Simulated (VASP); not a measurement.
# Re (I4_1/amd) in VASP: notebook, part 2 of 3

VASP 6.6.1. The steps go on from the part before.

## (3) Single point, PBE (6.61 Å³/atom)

File INCAR:

```
SYSTEM = Re
PREC     = Accurate       ! precision mode
ENCUT    = 520            ! plane-wave cutoff, eV
EDIFF    = 1E-6           ! SCF threshold, eV
ISMEAR   = -1             ! smearing method
SIGMA    = 0.1            ! smearing width, eV
LREAL    = .False.        ! projectors in reciprocal space
LASPH    = .True.         ! aspherical terms in the spheres
NELM     = 100            ! most SCF steps
ALGO     = Normal         ! electronic algorithm
ISIF     = 2              ! what is computed and relaxed
LWAVE    = .False.        ! write WAVECAR
LCHARG   = .True.         ! write CHGCAR
GGA      = PE             ! functional
LELF     = .True.         ! ELF
LVHAR    = .True.       
NBANDS   = 14             ! bands
```

File KPOINTS:

```
Automatic mesh
0
Gamma
  18 18 18
  0 0 0
```

File POSCAR:

```
Re
1.0
   -1.8447202257      1.8447202257      0.9707273680
    1.8447202257     -1.8447202257      0.9707273680
    1.8447202257      1.8447202257     -0.9707273680
Re
2
Direct
   -0.3750000000     -0.1250000000     -0.2500000000
    0.3750000000      0.1250000000      0.2500000000
```

Potentials or basis: VASP PAW PBE potentials, release 64 (Re).

The run is started by

```
$ cat potpaw_PBE.64/Re/POTCAR > POTCAR
$ mpirun -np 1 vasp_std > vasp.out
```

OUTCAR:

```text
SYSTEM = Re
   PREC = Accurate
   ENCUT = 520
   EDIFF = 1E-6
   ISMEAR = -1
   LREAL = .False.
   LASPH = .True.
   NELM = 100
   ISIF = 2
   GGA = PE

 ion  position               nearest neighbor table
   1  0.625  0.875  0.750-   2 1.91   2 1.91   2 1.91   2 1.91   2 2.35   2 2.35   2 2.35   2 2.35
                             2 3.05   2 3.05
   2  0.375  0.125  0.250-   1 1.91   1 1.91   1 1.91   1 1.91   1 2.35   1 2.35   1 2.35   1 2.35
                             1 3.05   1 3.05

  LATTYP: Found a body centered tetragonal cell.
 ALAT       =     3.6894404514
 C/A-ratio  =     0.5262192903

  Lattice vectors:

 A1 = (  -1.8447202257,   1.8447202257,   0.9707273680)
 A2 = (   1.8447202257,  -1.8447202257,   0.9707273680)
 A3 = (   1.8447202257,   1.8447202257,  -0.9707273680)

Analysis of symmetry for initial positions (statically):
=====================================================================
 Subroutine PRICEL returns:
 Original cell was already a primitive cell.

 Routine SETGRP: Setting up the symmetry group for a
 body centered tetragonal supercell.

 Subroutine GETGRP returns: Found 16 space group operations
 (whereof  4 operations were pure point group operations)
 out of a pool of 16 trial point group operations.

The static configuration has the point symmetry C_2h.
 The point group associated with its full space group is D_4h.

Analysis of symmetry for dynamics (positions and initial velocities):
=====================================================================
 Subroutine PRICEL returns:
 Original cell was already a primitive cell.

 Routine SETGRP: Setting up the symmetry group for a
 body centered tetragonal supercell.

 Subroutine GETGRP returns: Found 16 space group operations
 (whereof  4 operations were pure point group operations)
 out of a pool of 16 trial point group operations.

The dynamic configuration has the point symmetry C_2h.
 The point group associated with its full space group is D_4h.

 Subroutine INISYM returns: Found 16 space group operations
 (whereof  4 operations are pure point group operations),
 and found     1 'primitive' translations

----------------------------------------------------------------------------------------

                                     Primitive cell

  volume of cell :      13.2135

  direct lattice vectors                    reciprocal lattice vectors
    -1.844720226  1.844720226  0.970727368     0.000000000  0.271043811  0.515077679
     1.844720226 -1.844720226  0.970727368     0.271043811  0.000000000  0.515077679
     1.844720226  1.844720226 -0.970727368     0.271043811  0.271043811  0.000000000

  length of vectors
     2.783576305  2.783576305  2.783576305     0.582039314  0.582039314  0.383313833

  position of ions in fractional coordinates (direct lattice)
     0.625000000  0.875000000  0.750000000
     0.375000000  0.125000000  0.250000000

  ion indices of the primitive-cell ions
   primitive index   ion index
                 1           1
                 2           2

----------------------------------------------------------------------------------------

 KPOINTS: Automatic mesh

Automatic generation of k-mesh.
[... 25 lines left out ...]
  0.111111 -0.000000  0.000000      8.000000
  0.166667  0.000000  0.000000      8.000000
  0.222222  0.000000  0.000000      8.000000
  0.277778  0.000000  0.000000      8.000000
[... 16 lines left out ...]
 -0.277778  0.055556  0.000000     16.000000
 -0.222222  0.055556  0.000000     16.000000
 [... further k-points ...]
   k-points           NKPTS =    480   k-points in BZ     NKDIM =    480   number of bands    NBANDS=     14
   number of dos      NEDOS =    301   number of ions     NIONS =      2
   total plane-waves  NPLWV =  13824
   dimension x,y,z NGX =    24 NGY =   24 NGZ =   24
   dimension x,y,z NGXF=    48 NGYF=   48 NGZF=   48
   ions per type =               2
   NGX,Y,Z   is equivalent  to a cutoff of  14.33, 14.33, 14.33 a.u.
   NGXF,Y,Z  is equivalent  to a cutoff of  28.67, 28.67, 28.67 a.u.
 SYSTEM =  Re
   PREC   = accura    normal or accurate (medium, high low for compatibility)
   ISTART =      0    job   : 0-new  1-cont  2-samecut
   ICHARG =      2    charge: 1-file 2-atom 10-const
   ISPIN  =      1    spin polarized calculation?
   LNONCOLLINEAR =      F non collinear calculations
   LSORBIT =      F    spin-orbit coupling
   LASPH  =      T    aspherical Exc in radial PAW
   ENCUT  =  520.0 eV  38.22 Ry    6.18 a.u.   5.18  5.18  5.18*2*pi/ulx,y,z
   NELM   =    100;   NELMIN=  2; NELMDL= -5     # of ELM steps
   EDIFF  = 0.1E-05   stopping-criterion for ELM
   LREAL  =      F    real-space projection
   EDIFFG = 0.1E-04   stopping-criterion for IOM
   NSW    =      0    number of steps for IOM
   IBRION =     -1    ionic relax: 0-MD 1-quasi-New 2-CG
   NFREE  =      0    steps in history (QN), initial steepest desc. (CG)
   ISIF   =      2    stress and relaxation
   ISYM   =      2    0-nonsym 1-usesym 2-fastsym
   POTIM  = 0.5000    time-step for ionic-motion
   TEBEG  =    0.0;   TEEND  =   0.0 temperature during run
   PSTRESS=    0.0 pullay stress
   NELECT =      14.0000    total number of electrons
   NUPDOWN=      -1.0000    fix difference up-down
   EMIN   =  10.00;   EMAX   =-10.00  energy-range for DOS
   EFERMI =   0.00;   METHOD = LEGACY
   ISMEAR =    -1;   SIGMA  =   0.10  broadening in eV -4-tet -1-fermi 0-gaus
   EFERMI_NEDOS =   21; number of points for ismear=-14 and -15
   IALGO  =     38    algorithm
   IMIX   =      4    mixing-type and parameters
     AMIX     =   0.40;   BMIX     =  1.00
     AMIX_MAG =   1.60;   BMIX_MAG =  1.00
  volume/ion in A,a.u.               =       6.61        44.58
  Fermi-wavevector in a.u.,A,eV,Ry     =   1.668955  3.153869 37.897836  2.785412
  Thomas-Fermi vector in A             =   2.754712
   LORBIT       =      0    0 simple, 1 ext, 2 COOP (PROOUT), +10 PAW based schemes
   GGA     = PE    functional components
   LHFCALC =     F    Hartree Fock is set to
   AEXX    =    0.0000 exact exchange contribution
   IVDW    =     0    specifies the selected vdW correction
   LEPSILON=     F    determine dielectric tensor
   LRPA    =     F    only Hartree local field effects (RPA)
 non-spin polarized calculation
  energy-cutoff  :      520.00
  volume of cell :       13.21
 maximum number of plane-waves:       378
 NGX is ok and might be reduce to    24
   NGX = 11   NGY = 11   NGZ = 11

 number of electron      13.9999999 magnetization

 Free energy of the ion-electron system (eV)
  ---------------------------------------------------
  ext. energy  EPLUGINS =         0.00000000
  ---------------------------------------------------
  free energy    TOTEN  =        23.93346597 eV

  energy without entropy =       23.95745739  energy(sigma->0) =       23.94546168

 E-fermi :  23.5208     XC(G=0): -18.4408

 val. band max:       23.5150850449   @ k =  -0.3333   0.4444   0.2222
 cond. band min:      23.5254845838   @ k =  -0.2778   0.3333   0.1111
 fundamental gap:      0.0103995389
 Fermi energy:        23.5208072385

 k-point     1 :       0.0000    0.0000    0.0000
  band No.  band energies     occupation
      1       1.1035      2.00000
      2       8.1953      2.00000
      3       8.9469      2.00000
      4      10.0176      2.00000
      5      11.1492      2.00000
      6      22.6073      1.99978
      7      22.6073      1.99978
      8      23.3845      1.59259
      9      23.3845      1.59259
     10      34.9953      0.00000
     11      41.1147      0.00000
     12      41.5334      0.00000
     13      41.5334      0.00000
     14      45.7808      0.00000
[... 377 lines left out ...]
      1       3.4960      2.00000
      2       9.4516      2.00000
      3      10.6116      2.00000
      4      13.9453      2.00000
      5      14.7135      2.00000
      6      15.5036      2.00000
      7      18.1127      2.00000
      8      25.9766      0.00000
      9      27.0887      0.00000
     10      32.0938      0.00000
     11      36.3672      0.00000
     12      42.0424      0.00000
     13      44.8109      0.00000
     14      47.7489      0.00000

 [... further k-points ...]
[... 5 lines left out ...]
  --------------------------------------------------------------------------------------
  -------------------------------------------------------------------------------------
  Total      127.9855817    127.9855817    126.3791998     -0.0000000      0.0000000     -0.0000000
  in kB    15518.6287881  15518.6287881  15323.8502523     -0.0000000      0.0000000     -0.0000000
  external PRESSURE =   15453.7026095 kB  Pullay stress =       0.0000000 kB

 VOLUME and BASIS-vectors are now :
 -----------------------------------------------------------------------------
  energy-cutoff  :      520.00
  volume of cell :       13.21
      direct lattice vectors                 reciprocal lattice vectors
    -1.844720226  1.844720226  0.970727368     0.000000000  0.271043811  0.515077679
     1.844720226 -1.844720226  0.970727368     0.271043811  0.000000000  0.515077679
     1.844720226  1.844720226 -0.970727368     0.271043811  0.271043811  0.000000000

 POSITION                                       TOTAL-FORCE (eV/Angst)
 -----------------------------------------------------------------------------------
      1.84472      0.92236      0.72805         0.000000     -0.000000     -0.000000
     -0.00000      0.92236      0.24268        -0.000000      0.000000      0.000000
 -----------------------------------------------------------------------------------
    total drift:                               -0.000000      0.000000      0.000000

  FREE ENERGIE OF THE ION-ELECTRON SYSTEM (eV)
  ---------------------------------------------------
  free  energy   TOTEN  =        23.9334659737 eV

  energy  without entropy=       23.9574573876  energy(sigma->0) =       23.94546168
```

It took 86 s on 1 thread of Intel Xeon Platinum 8375C at 2.90GHz (Ice Lake), shared host; peak memory 0.21 GiB.

The run converged, but its numbers aren't listed here, since they failed a check.

Caveat: the cell differs from its parent crystal (volume scaled by 0.4); atoms lie so close that the PAW spheres overlap strongly, which falsifies energies and pressures; spin-orbit coupling is left out, which moves the levels of the heavy elements.

## (4) Single point, PBE

This run uses another cell than the first one, of 10.74 Å³/atom.

File INCAR:

```
SYSTEM = Re
PREC     = Accurate       ! precision mode
ENCUT    = 520            ! plane-wave cutoff, eV
EDIFF    = 1E-7           ! SCF threshold, eV
ISMEAR   = -1             ! smearing method
SIGMA    = 0.1            ! smearing width, eV
LREAL    = .FALSE.        ! projectors in reciprocal space
LASPH    = .TRUE.         ! aspherical terms in the spheres
NELM     = 60             ! most SCF steps
ALGO     = Normal         ! electronic algorithm
ISIF     = 2              ! what is computed and relaxed
LWAVE    = .FALSE.        ! write WAVECAR
LCHARG   = .FALSE.        ! write CHGCAR
GGA      = PE             ! functional
NBANDS   = 14             ! bands
```

File KPOINTS:

```
regular mesh
0
G
  18 18 18
  0 0 0
```

File POSCAR:

```
Re
1.0
   -2.1717727468      2.1717727468      1.1381064910
    2.1717727468     -2.1717727468      1.1381064910
    2.1717727468      2.1717727468     -1.1381064910
Re
2
Direct
   -0.3750000000     -0.1250000000     -0.2500000000
    0.3750000000      0.1250000000      0.2500000000
```

The run is started by

```
$ cat potpaw_PBE.64/Re/POTCAR > POTCAR
$ mpirun -np 1 vasp_std > vasp.out
```

It took 77 s on 1 thread of Intel Xeon Platinum 8375C at 2.90GHz (Ice Lake), shared host; peak memory 0.24 GiB.

Results (log left out):

| Property | Result |
| --- | --- |
| Free energy | -15.3091 eV |
| Pressure | 304.4 GPa |
| Band gap on the k mesh | zero (bands 7 and 8 overlap by 3.89 eV) |

Stress tensor (GPa, compression positive):
```
303.97   0.00   0.00
  0.00 303.97   0.00
  0.00   0.00 305.13
```

Levels at points of the mesh, in eV from the Fermi level:
```
           k point  band 3  band 4  band 5  band 6  band 7  band 8  band 9  band 10  band 11  band 12
(0.00, 0.00, 0.00)   -8.53   -7.84   -6.79    1.07    1.07    1.30    1.30     6.37     8.48     8.48
(0.50, 0.00, 0.00)   -7.69   -5.60   -3.30   -2.43   -0.05    0.71    3.81     3.90    10.38    11.69
(0.50, 0.50, 0.00)   -6.68   -6.68   -3.44   -3.44   -0.63   -0.63    3.25     3.25     3.74     3.74
(0.50, 0.50, 0.50)   -6.29   -6.29   -1.20   -1.20   -0.64   -0.64    2.43     2.43     2.77     2.77
```

Caveat: spin-orbit coupling is left out, which moves the levels of the heavy elements.

## (5) Single point, PBE (10.74 Å³/atom)

File INCAR:

```
PREC = Accurate
ENCUT = 520
EDIFF = 1E-6
ISMEAR = -1
SIGMA = 0.1
LREAL = False
LASPH = True
NELM = 80
ALGO = Normal
ISIF = 2
LWAVE = False
LCHARG = True
GGA = PE
LELF = True
LVHAR = True
NBANDS = 14
```

File KPOINTS:

```
regular mesh
0
Gamma
  18 18 18
```

POSCAR is that of step 4.

The run is started by

```
$ cat potpaw_PBE.64/Re/POTCAR > POTCAR
$ mpirun -np 1 vasp_std > vasp.out
```

Wall time 72 s (1 thread of Intel Xeon Platinum 8375C at 2.90GHz (Ice Lake), shared host); peak memory 0.25 GiB.

It converged, with:

- Free energy: -15.3091 eV
- Pressure: 304.5 GPa
- Band gap on the k mesh: zero (bands 7 and 8 overlap by 3.89 eV)

Stress tensor (GPa, compression positive):
```
304.06   0.00   0.00
  0.00 304.06   0.00
  0.00   0.00 305.26
```

Levels at points of the mesh, in eV from the Fermi level:
| k point | band 4 | band 5 | band 6 | band 7 | band 8 | band 9 | band 10 | band 11 |
| --- | --- | --- | --- | --- | --- | --- | --- | --- |
| (0.00, 0.00, 0.00) | -7.84 | -6.79 | 1.07 | 1.07 | 1.30 | 1.30 | 6.37 | 8.48 |
| (0.50, 0.00, 0.00) | -5.60 | -3.30 | -2.43 | -0.05 | 0.71 | 3.81 | 3.90 | 10.38 |
| (0.50, 0.50, 0.00) | -6.68 | -3.44 | -3.44 | -0.63 | -0.63 | 3.25 | 3.25 | 3.74 |
| (0.50, 0.50, 0.50) | -6.29 | -1.20 | -1.20 | -0.64 | -0.64 | 2.43 | 2.43 | 2.77 |

Caveat: the cell differs from its parent crystal (volume scaled by 0.65); spin-orbit coupling is left out, which moves the levels of the heavy elements.

(Continued in part 3 of 3.)
